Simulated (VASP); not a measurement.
All values below come from PBE GGA, VASP's PBE PAW potentials (set 64) (plane waves; VASP).

VASP ran on this input.

### POSCAR
```
WC
1
    1.4624212897    -2.5329880520    -0.0000000000
    1.4624212897     2.5329880520     0.0000000000
    0.0000000000    -0.0000000000     2.8483751412
W C
1 1
Direct
  0.0000000000   0.0000000000   0.0000000000
  0.3333330000   0.6666670000   0.5175538676
```

INCAR:
```
# general
SYSTEM  = WC
PREC    = Accurate
ENCUT   = 600
LREAL   = .FALSE.
LASPH   = .TRUE.

# electronic loop
EDIFF   = 1E-7
NELM    = 100
ALGO    = Normal
LMAXMIX = 6

# smearing
ISMEAR  = 1
SIGMA   = 0.1

# functional
GGA     = PE

# ions
ISIF    = 2

# output
LWAVE   = .FALSE.
LCHARG  = .FALSE.
```

### KPOINTS
```
Automatic mesh
0
Gamma
14 14 12
0 0 0
```

POTCAR, in this order: W_sv C (PBE.64 set). Program: vasp_std.

What VASP printed:

**OSZICAR**
```
       N       E                     dE             d eps       ncg     rms          rms(c)
DAV:   1     0.120702831478E+03    0.12070E+03   -0.10720E+04  6456   0.170E+03
DAV:   2    -0.209633685696E+02   -0.14167E+03   -0.13793E+03  7303   0.408E+02
DAV:   3    -0.254693712755E+02   -0.45060E+01   -0.44596E+01  7929   0.653E+01
DAV:   4    -0.255173949197E+02   -0.48024E-01   -0.47985E-01  7044   0.709E+00
DAV:   5    -0.255178056508E+02   -0.41073E-03   -0.41060E-03  7781   0.674E-01    0.315E+01
DAV:   6    -0.225310172921E+02    0.29868E+01   -0.97287E+00  7263   0.319E+01    0.824E+00
DAV:   7    -0.224609668083E+02    0.70050E-01   -0.44314E-01  6753   0.592E+00    0.594E+00
DAV:   8    -0.224344616766E+02    0.26505E-01   -0.75608E-02  7178   0.265E+00    0.830E-01
DAV:   9    -0.224333398311E+02    0.11218E-02   -0.39964E-03  6981   0.510E-01    0.145E-01
DAV:  10    -0.224332822999E+02    0.57531E-04   -0.28664E-04  7563   0.228E-01    0.754E-02
DAV:  11    -0.224332807863E+02    0.15136E-05   -0.21414E-05  7073   0.444E-02    0.104E-02
DAV:  12    -0.224332795980E+02    0.11883E-05   -0.51783E-06  7068   0.228E-02    0.335E-03
DAV:  13    -0.224332796288E+02   -0.30817E-07   -0.11011E-07  4464   0.370E-03
   1 F= -.22433280E+02 E0= -.22433229E+02  d E =-.151889E-03
```

OUTCAR:
```
------------------------ aborting loop because EDIFF is reached ----------------------------------------
  FORCE on cell =-STRESS in cart. coord.  units (eV):
  Direction    XX          YY          ZZ          XY          YZ          ZX
  --------------------------------------------------------------------------------------
  Total        0.0334981      0.0334981      0.1814576      0.0000000      0.0000000      0.0000000
  in kB        2.5432982      2.5432984     13.7769454      0.0000000      0.0000000      0.0000000
  external PRESSURE =       6.2878473 kB  Pullay stress =       0.0000000 kB
  volume of cell :       21.10
      direct lattice vectors                 reciprocal lattice vectors
     1.462421290 -2.532988052  0.000000000     0.341898743 -0.197395325  0.000000000
     1.462421290  2.532988052  0.000000000     0.341898743  0.197395325  0.000000000
     0.000000000  0.000000000  2.848375141     0.000000000  0.000000000  0.351077351
 POSITION                                       TOTAL-FORCE (eV/Angst)
 -----------------------------------------------------------------------------------
      0.00000      0.00000      0.00000        -0.000000     -0.000000      0.677907
      1.46242      0.84433      1.47419         0.000000      0.000000     -0.677907
 -----------------------------------------------------------------------------------
    total drift:                                0.000000     -0.000388     -0.000114
  FREE ENERGIE OF THE ION-ELECTRON SYSTEM (eV)
  ---------------------------------------------------
  free  energy   TOTEN  =       -22.4332796288 eV

  energy  without entropy=      -22.4331277393  energy(sigma->0) =      -22.43322900
```
(Selected blocks of OUTCAR.)

The compound is WC in the wc structure. This cell was strained or had an atom moved on purpose.
